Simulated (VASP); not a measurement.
The cell holds one Al (fcc) (211) slab, with vacuum along c, ions free to move until forces fall under 0.03 eV/Å, no reconstruction beyond this cell, dipole correction on.

Input:

```
Al
1.0
    6.99015     0.00000     0.00000
    0.00000     2.85372     0.00000
    0.00000     0.00000    29.77564
Al
18
Direct
  0.67086   0.25000   0.26638
  0.99641   0.75000   0.29246
  0.33042   0.25000   0.31513
  0.66591   0.75000   0.34858
  0.00246   0.25000   0.37525
  0.33482   0.75000   0.40098
  0.66802   0.25000   0.43065
  0.00277   0.75000   0.45884
  0.33509   0.25000   0.48617
  0.66491   0.75000   0.51383
  0.99723   0.25000   0.54116
  0.33198   0.75000   0.56935
  0.66518   0.25000   0.59902
  0.99754   0.75000   0.62475
  0.33409   0.25000   0.65142
  0.66958   0.75000   0.68487
  0.00359   0.25000   0.70754
  0.32914   0.75000   0.73362
```

All values below come from PBE GGA, VASP's PBE PAW potentials (set 64) (plane waves; VASP 6.6.1). Numerical set-up: 400 eV cut-off, 4×10×1 Γ-centred mesh, first-order Methfessel-Paxton smearing of 0.10 eV, potentials Al.

Slab and bulk use different k-meshes, so the surface energy is good to a few per cent at best.

### Question
Predict its surface energy, work function, band gap (on the k-mesh).

### Answer

| Property | Value |
|---|---|
| surface energy | 58 meV/Å² |
| work function | 4.10 eV |
| band gap (on the k-mesh) | none (metal, semimetal or under 0.01 eV) |

The cell is a thin slab with vacuum, built from Al (fcc): (211) face.
